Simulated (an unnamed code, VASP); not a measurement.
# AlP (honeycomb AlP bilayer, AB): VASP beside the unnamed code, part 2 of 2

Aim: how closely do two programs agree when they are given the same cell, functional and k mesh? Of the first pair: The structure shown is the start of the unnamed-code relaxation below; VASP solves that cell, so the two are compared at the walk's first step.

VASP 6.6.1 and the unnamed code.

So far: The structure; the unnamed code: relaxation, PBE with D3(BJ); VASP: single point, PBE with D3(BJ), start cell, pair 1.

### 3. VASP: single point, PBE with D3(BJ), start cell, pair 1 (continued)

Level of this step: PBE with D3(BJ); plane waves and PAW (P, Al) (VASP).

Numbers of over 12 decimals in the logs are rounded to 6 here.

OUTCAR, selected parts (step 3):

```text
ion  position               nearest neighbor table
   1  0.667  0.333  0.452-   3 2.29   3 2.29   3 2.29
   2  0.000  0.000  0.540-   4 2.29   4 2.29   4 2.29
   3  0.333  0.667  0.460-   1 2.29   1 2.29   1 2.29
   4  0.667  0.333  0.548-   2 2.29   2 2.29   2 2.29

  LATTYP: Found a hexagonal cell.
 ALAT       =     3.9400000000
 C/A-ratio  =     9.7461928934

 Subroutine GETGRP returns: Found  6 space group operations
 (whereof  6 operations were pure point group operations)

The static configuration has the point symmetry C_3v.

 Found     19 irreducible k-points:

   k-points           NKPTS =     19   k-points in BZ     NKDIM =     19   number of bands    NBANDS=     14

   dimension x,y,z NGX =    28 NGY =   28 NGZ =  250
   dimension x,y,z NGXF=    56 NGYF=   56 NGZF=  500

   ENCUT  =  400.0 eV  29.40 Ry    5.42 a.u.   6.43  6.43 62.62*2*pi/ulx,y,z

   NELECT =      16.0000    total number of electrons

 k-points in reciprocal lattice and weights: Automatic mesh
   0.00000000  0.00000000  0.00000000       0.007
   0.08333333  0.00000000  0.00000000       0.042
   0.16666667  0.00000000  0.00000000       0.042
   0.25000000  0.00000000  0.00000000       0.042
   0.33333333  0.00000000  0.00000000       0.042
   0.41666667  0.00000000  0.00000000       0.042
   0.50000000  0.00000000  0.00000000       0.021
   0.08333333  0.08333333  0.00000000       0.042
   0.16666667  0.08333333  0.00000000       0.083
[...]
0.33333333  0.25000000  0.00000000       0.083
   0.33333333  0.33333333  0.00000000       0.014

 dipolmoment           0.000000      0.000000     -0.080514 electrons x Angstroem

 average (electrostatic) potential at core
       1 -90.7442       2 -91.1226       3 -83.6811       4 -84.0401

 E-fermi :  -2.9333

 k-point     1 :       0.0000    0.0000    0.0000
  band No.  band energies     occupation
    ...
      4      -4.8219      2.00000
      5      -4.8219      2.00000
      6      -4.7243      2.00000
      7      -4.4041      2.00000
      8      -4.4041      2.00000
      9      -1.6017      0.00000
     10      -1.0540      0.00000
     11       0.2139      0.00000
     12       0.5152      0.00000
     13       0.5152      0.00000
    ...

 k-point     2 :       0.0833    0.0000    0.0000
  band No.  band energies     occupation
    ...
      4      -5.3727      2.00000
      5      -4.9226      2.00000
      6      -4.8694      2.00000
      7      -4.5724      2.00000
      8      -4.4862      2.00000
      9      -1.2645      0.00000
     10      -0.6898      0.00000
     11       0.2575      0.00000
     12       0.4576      0.00000
     13       0.7541      0.00000
    ...

 k-point     3 :       0.1667    0.0000    0.0000
  band No.  band energies     occupation
    ...
      4      -6.3389      2.00000
      5      -5.7655      2.00000
      6      -5.1653      2.00000
      7      -4.6934      2.00000
      8      -4.3934      2.00000
      9      -0.9297      0.00000
     10      -0.5133      0.00000
     11       0.2465      0.00000
     12       0.8297      0.00000
     13       1.2574      0.00000
    ...

 Edisp (eV)   -0.76309

  Total      -1.38899    -1.38899    -0.34321     0.00000     0.00000     0.00000
  in kB      -4.31076    -4.31076    -1.06517     0.00000     0.00000     0.00000
  external pressure =       -3.23 kB  Pullay stress =        0.00 kB

  energy-cutoff  :      400.00
  volume of cell :      516.24
      direct lattice vectors                 reciprocal lattice vectors
     3.940000000  0.000000000  0.000000000     0.253807107  0.146535605  0.000000000
    -1.970000000  3.412140000  0.000000000     0.000000000  0.293071210  0.000000000
     0.000000000  0.000000000 38.400000000     0.000000000  0.000000000  0.026041667

 POSITION                                       TOTAL-FORCE (eV/Angst)
 -----------------------------------------------------------------------------------
      1.97000      1.13738     17.35000        -0.000000      0.000000      0.074989
      0.00000      0.00000     20.75000        -0.000000      0.000000      0.269699
      0.00000      2.27476     17.65000         0.000000      0.000000     -0.006300
      1.97000      1.13738     21.05000         0.000000      0.000000     -0.338389
 -----------------------------------------------------------------------------------
    total drift:                                0.000000      0.000001      0.000135

  FREE ENERGIE OF THE ION-ELECTRON SYSTEM (eV)
  ---------------------------------------------------
  free  energy   TOTEN  =       -19.4433954662 eV

  energy  without entropy=      -19.4433953565  energy(sigma->0) =      -19.44339541

 vacuum level on the upper side and lower side of the slab         1.044         2.128

 total charge
# of ion       s       p       d       tot
------------------------------------------
    1        1.016   1.563   0.000   2.579
    2        1.017   1.562   0.000   2.580
    3        0.415   0.358   0.000   0.773
    4        0.415   0.358   0.000   0.773
--------------------------------------------------
tot          2.863   3.841   0.000   6.704

[... 3 further parts left out ...]
```

### 4. Differences

Known differences besides the potentials themselves: the unnamed code cuts the interaction across the vacuum, VASP repeats the sheet with a dipole correction (LDIPOL); the cutoff is 420 eV in the unnamed code and 400 eV in VASP. Total energies have different zeros and are not compared.

Forces (eV/Å; atoms numbered as in POSCAR):

```
atom       unnamed x, y, z          VASP x, y, z
  P1   0.000, 0.000, 0.075   0.000, 0.000, 0.075
  P2   0.000, 0.000, 0.269   0.000, 0.000, 0.270
 Al3  0.000, 0.000, -0.006  0.000, 0.000, -0.006
 Al4  0.000, 0.000, -0.338  0.000, 0.000, -0.338
```

The forces differ by 0.2 meV/Å r.m.s., which is 0.2 % of the r.m.s. force of 0.127 eV/Å (both taken over all components). Where the cell holds vacuum, a pressure given here is an average over it and none of the material.

### 5. The unnamed code: relaxation, PBE with D3(BJ)

This run makes the geometry at which the two programs are then compared.

The structure compared here is the end of the unnamed-code relaxation.

This is the run of step 2 again, met here at its other cell.

### 6. VASP: single point, PBE with D3(BJ), relaxed cell, pair 2

The same cell, functional, mesh and smearing now go to VASP, with its own data sets.

INCAR reads:

```
SYSTEM = AlP
PREC = Accurate
ENCUT = 400
EDIFF = 1E-06
NELM = 120
ISMEAR = -1
SIGMA = 0.05
LREAL = .FALSE.
ALGO = Normal
GGA = PE
IVDW = 12
NBANDS = 14
LORBIT = 11
LWAVE = .FALSE.
LCHARG = .FALSE.
ISIF = 2
LDIPOL = .TRUE.
IDIPOL = 3
DIPOL = 0.5 0.5 0.5
LVHAR = .TRUE.
LASPH = .TRUE.
GGA_COMPAT = .FALSE.
EFERMI = MIDGAP
NELMDL = -8
```

POSCAR reads:

```
AlP
1.0
    3.8486898332      0.0000000000      0.0000000000
   -1.9243449166      3.3330631668      0.0000000000
    0.0000000000      0.0000000000     38.3999999991
P Al
2 2
Direct
    0.6666666667      0.3333333333      0.4565269608
    0.0000000000      1.0000000000      0.5443112161
    0.3333333334      0.6666666666      0.4734815207
    0.6666666667      0.3333333333      0.5256803024
```

KPOINTS reads:

```
Automatic mesh
0
Gamma
12 12 1
0 0 0
```

The projector-augmented-wave data sets are P and Al (PBE family, release 64).

The run is started by

```sh
$ mpirun -np 1 vasp_std
```

Output:

```text
[... set-up lines as in an earlier step ...]
 entering main loop
       N       E                     dE             d eps       ncg     rms          rms(c)
DAV:   1     0.946270265989E+02    0.94627E+02   -0.37667E+03   540   0.595E+02
DAV:   2    -0.746872006184E+01   -0.10210E+03   -0.96066E+02   918   0.119E+02
DAV:   3    -0.194361307823E+02   -0.11967E+02   -0.11773E+02   718   0.492E+01
DAV:   4    -0.199114170970E+02   -0.47529E+00   -0.47418E+00   688   0.128E+01
[...]
DAV:  24    -0.190797804230E+02   -0.89870E-05   -0.17907E-07   552   0.112E-03    0.768E-04
DAV:  25    -0.190797874543E+02   -0.70313E-05   -0.28488E-07   566   0.119E-03    0.487E-04
DAV:  26    -0.190797881196E+02   -0.66528E-06   -0.12325E-08   566   0.409E-04
   1 F= -.19964260E+02 E0= -.19964252E+02  d E =-.162705E-04
```

Parts of OUTCAR (step 6):

```text
 Edisp (eV)   -0.88447

  Total      -0.07087    -0.07087    -0.03289     0.00000     0.00000     0.00000
  in kB      -0.23051    -0.23051    -0.10699     0.00000     0.00000     0.00000
  external pressure =       -0.19 kB  Pullay stress =        0.00 kB

 POSITION                                       TOTAL-FORCE (eV/Angst)
 -----------------------------------------------------------------------------------
      1.92434      1.11102     17.53064         0.000000     -0.000000      0.007082
      0.00000      0.00000     20.90155        -0.000000     -0.000000     -0.003339
      0.00000      2.22204     18.18169        -0.000000      0.000000      0.001019
      1.92434      1.11102     20.18612         0.000000     -0.000000     -0.004762
 -----------------------------------------------------------------------------------
    total drift:                               -0.000000      0.000000     -0.000008

  FREE ENERGIE OF THE ION-ELECTRON SYSTEM (eV)
  ---------------------------------------------------
  free  energy   TOTEN  =       -19.9642602684 eV

  energy  without entropy=      -19.9642439980  energy(sigma->0) =      -19.96425213

[... 1 part as in an earlier step ...]

[... 2 further parts left out ...]
[key lines of the parts left out:]
E-fermi :  -3.7072
```

### 7. Comparison

Compared:

```
              quantity  unnamed  VASP  difference
gap on the k mesh (eV)   0.908  0.918      -0.010
```

The largest component of a force difference here is 7 meV/Å. A gap on the mesh is an upper bound, since the band edges may lie between its points. Where the cell holds vacuum, a pressure given here is an average over it and none of the material.

### 8. Summary of results

```json
{"r.m.s. force difference (single point, PBE with D3(BJ), start cell, pair 1)": "0.22 meV/Å", "difference in gap on the k mesh (single point, PBE with D3(BJ), relaxed cell, pair 2)": "-0.010 eV"}
```

What this shows: The difference in gap on the k mesh is -0.010 eV (single point, PBE with D3(BJ), relaxed cell, pair 2), within the 0.08 eV picked in this series as the mark of a large difference. How closely two codes agree says nothing of how well the functional describes the real material.

[Lines on the potential files, build, host, timing and source positions are cut from VASP's logs without a mark.]

[Logs are printed without paths, hosts, clocks, repeated set-up lines and the standing remarks that a program may print on its own settings, such as how far it seeks lower states.]

[Hosts, paths, dates, database ids (printed as entryN), source tags and the programs' standing remarks are cut or masked in the printed files.]

[VASP runs that did not converge can be left out without a line of their own.]
